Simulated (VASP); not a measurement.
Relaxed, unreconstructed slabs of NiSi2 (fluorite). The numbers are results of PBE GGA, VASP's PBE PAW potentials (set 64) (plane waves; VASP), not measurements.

Slab and bulk use different k-meshes, so the surface energy is good to a few per cent at best.

Question: Order the faces (110) [18 atoms], (111) [15 atoms] by surface energy, lowest first.

Answer: (111) [15 atoms] (0.99 J/m²), (110) [18 atoms] (1.08 J/m²)

Question: And what are their work functions?

Answer: (110) [18 atoms] 4.55 eV, (111) [15 atoms] 4.60 eV.

Runs of the series that failed, ran out of time, didn't relax or are held back are left out, and each face is given by its thickest slab.

The cell is a thin slab with vacuum, built from NiSi2 (fluorite).
